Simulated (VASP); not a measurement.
Ta4H2S8N: single point with PBE+D3(BJ)

The system is Ta4H2S8N, a slab with vacuum.

```
Ta S N H
1.0
     6.68000    0.00000    0.00000
    -3.34000    5.78505    0.00000
     0.00000    0.00000   15.15000
Ta S N H
4 8 1 2
Direct
  0.04296 0.98586 0.16969
  0.05826 0.50261 0.15718
  0.55016 0.00013 0.15818
  0.54463 0.50228 0.15728
  0.39849 0.17686 0.26116
  0.37309 0.16071 0.06002
  0.38493 0.66941 0.26323
  0.38487 0.66908 0.05282
  0.87868 0.17752 0.26102
  0.88795 0.16082 0.06003
  0.83768 0.57503 0.27065
  0.88554 0.67077 0.06065
  0.97668 0.85451 0.31305
  0.11807 0.88550 0.35005
  0.86472 0.88441 0.34955
```

The cell was built by a generator and needn't be a form met in nature.

```
Program             : VASP 6.6.1
Task                : single point
Functional          : PBE
Dispersion          : D3(BJ)
Potentials or basis : VASP PAW PBE potentials, release 64 (Ta_pv, S, N, H)
Cutoff              : 520 eV
k mesh              : 3 × 3 × 1
Occupations         : fermi-dirac, width 0.15 eV
Spin                : no spin polarisation
```

```yaml
Largest_force: 0.149 eV/Å
Band_gap_on_the_k_mesh: none (metal or under the smearing width)
Dispersion_energy_per_atom: -0.252 eV
```

Forces on the atoms (eV/Å):
```
Ta  -0.002 -0.024 -0.014
Ta   0.011 -0.007 -0.027
Ta   0.001  0.011  0.008
Ta  -0.021 -0.005 -0.036
S    0.007  0.014 -0.004
S   -0.008  0.007  0.009
S   -0.001 -0.003  0.003
S    0.000 -0.005  0.001
S    0.006 -0.001  0.009
S    0.008  0.006  0.002
S    0.011  0.122  0.085
S   -0.004  0.002 -0.007
N   -0.026 -0.097  0.006
H   -0.006 -0.011 -0.017
H    0.024 -0.009 -0.021
```

Levels at points of the mesh, in eV from the Fermi level:
| k point | band 48 | band 49 | band 50 | band 51 | band 52 | band 53 |
| --- | --- | --- | --- | --- | --- | --- |
| (0.00, 0.00, 0.00) | -0.50 | -0.40 | -0.22 | 0.88 | 2.02 | 2.62 |

Run time: 4.6 min on 1 thread of Intel(R) Xeon(R) Platinum 8559C (Emerald Rapids), on a shared host, peak memory 0.67 GiB.

Caveat: the k mesh is coarse (spacing up to 0.36 Å⁻¹), so the values aren't converged. The run has no spin-orbit coupling, so splittings on Ta are missing.
